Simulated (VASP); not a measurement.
Computed with PBE GGA, VASP's PBE PAW potentials (set 64) (plane waves; VASP).

VASP ran on this input.

POSCAR:
```
In31P31
1
   11.9995217336     0.0000000000     0.0000000000
    0.0000000000    11.9995217336    -0.0000000000
   -0.0000000000    -0.0000000000    11.9995217336
In P
31 31
Direct
  0.5000000000   0.0000000000   0.0000000000
  0.7500000000   0.2500000000   0.0000000000
  0.7500000000   0.0000000000   0.2500000000
  0.0000000000   0.0000000000   0.0000000000
  0.2500000000   0.2500000000   0.0000000000
  0.5000000000   0.5000000000   0.0000000000
  0.7500000000   0.7500000000   0.0000000000
  0.2500000000   0.0000000000   0.2500000000
  0.5000000000   0.2500000000   0.2500000000
  0.7500000000   0.5000000000   0.2500000000
  0.5000000000   0.0000000000   0.5000000000
  0.7500000000   0.2500000000   0.5000000000
  0.7500000000   0.0000000000   0.7500000000
  0.0000000000   0.5000000000   0.0000000000
  0.2500000000   0.7500000000   0.0000000000
  0.0000000000   0.2500000000   0.2500000000
  0.2500000000   0.5000000000   0.2500000000
  0.5000000000   0.7500000000   0.2500000000
  0.0000000000   0.0000000000   0.5000000000
  0.2500000000   0.2500000000   0.5000000000
  0.7500000000   0.7500000000   0.5000000000
  0.2500000000   0.0000000000   0.7500000000
  0.5000000000   0.2500000000   0.7500000000
  0.7500000000   0.5000000000   0.7500000000
  0.0000000000   0.7500000000   0.2500000000
  0.0000000000   0.5000000000   0.5000000000
  0.2500000000   0.7500000000   0.5000000000
  0.0000000000   0.2500000000   0.7500000000
  0.2500000000   0.5000000000   0.7500000000
  0.5000000000   0.7500000000   0.7500000000
  0.0000000000   0.7500000000   0.7500000000
  0.6250000000   0.1250000000   0.1250000000
  0.8750000000   0.3750000000   0.1250000000
  0.8750000000   0.1250000000   0.3750000000
  0.1250000000   0.1250000000   0.1250000000
  0.3750000000   0.3750000000   0.1250000000
  0.6250000000   0.6250000000   0.1250000000
  0.8750000000   0.8750000000   0.1250000000
  0.3750000000   0.1250000000   0.3750000000
  0.8750000000   0.6250000000   0.3750000000
  0.6250000000   0.1250000000   0.6250000000
  0.8750000000   0.3750000000   0.6250000000
  0.8750000000   0.1250000000   0.8750000000
  0.1250000000   0.6250000000   0.1250000000
  0.3750000000   0.8750000000   0.1250000000
  0.1250000000   0.3750000000   0.3750000000
  0.3742530000   0.6264100000   0.3710710000
  0.6250000000   0.8750000000   0.3750000000
  0.1250000000   0.1250000000   0.6250000000
  0.3738170000   0.3762290000   0.6227090000
  0.6237440000   0.6267420000   0.6280050000
  0.8750000000   0.8750000000   0.6250000000
  0.3750000000   0.1250000000   0.8750000000
  0.6250000000   0.3750000000   0.8750000000
  0.8750000000   0.6250000000   0.8750000000
  0.1250000000   0.8750000000   0.3750000000
  0.1250000000   0.6250000000   0.6250000000
  0.3750000000   0.8750000000   0.6250000000
  0.1250000000   0.3750000000   0.8750000000
  0.3750000000   0.6250000000   0.8750000000
  0.6250000000   0.8750000000   0.8750000000
  0.1250000000   0.8750000000   0.8750000000
```

### INCAR
```
SYSTEM = In31P31
PREC = Normal; ENCUT = 400; LREAL = Auto
LASPH = .True.; ISYM = 0; NELECT = 250.0
EDIFF = 1E-5; NELM = 100; NELMIN = 4
ALGO = Fast; LMAXMIX = 4
ISMEAR = 0; SIGMA = 0.05
GGA = PE
ISPIN = 2; MAGMOM = 62*0.0323; NUPDOWN = 2
IBRION = 2; NSW = 60; ISIF = 2
EDIFFG = -0.03
LWAVE = .False.; LCHARG = .False.; LORBIT = 10
```

KPOINTS:
```
Automatic mesh
0
Gamma
1 1 1
0 0 0
```

POTCAR, in this order: In P (PBE.64 set). Program: vasp_gam.

### Question
What will the output report for the largest plane-wave count and the FFT grid (NGX, NGY, NGZ)?

### Answer

```
Property                                       Value
--------------------------------------  ------------
largest plane-wave count                       15720
FFT grid (NGX, NGY, NGZ)                60 × 60 × 60
```

The gamma-only program counts only half of the plane waves within the cutoff, since the coefficients at G and −G are complex conjugates at Γ.

The cell is a supercell with a defect, built from InP (zinc blende): vac_In-vac_P, charge -2.
